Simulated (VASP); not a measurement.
Consider the following.

```
Fe
1.0
   -1.40492     1.41553     1.40492
    1.42615    -1.41553     1.42615
    1.40492     1.41553    -1.40492
Fe
1
Direct
  0.00000   0.00000   0.00000
```
Starting moments (μB, in the order of the record's atoms Fe): 2.2.

Computed with PBE GGA, VASP's PBE PAW potentials (set 64) (plane waves; VASP 6.6.1). Numerical set-up: 480 eV cut-off, 16×16×16 Γ-centred mesh, first-order Methfessel-Paxton smearing of 0.10 eV, potentials Fe.

Question: Give the stress tensor in GPa (positive for a compressed cell).

Answer: 
```
 0.50   0.00  -1.52
 0.00   0.53   0.00
-1.52   0.00   0.50
```
The pressure is its mean diagonal, 0.51 GPa.

The compound is Fe in the bcc structure. This cell was strained or had an atom moved on purpose.
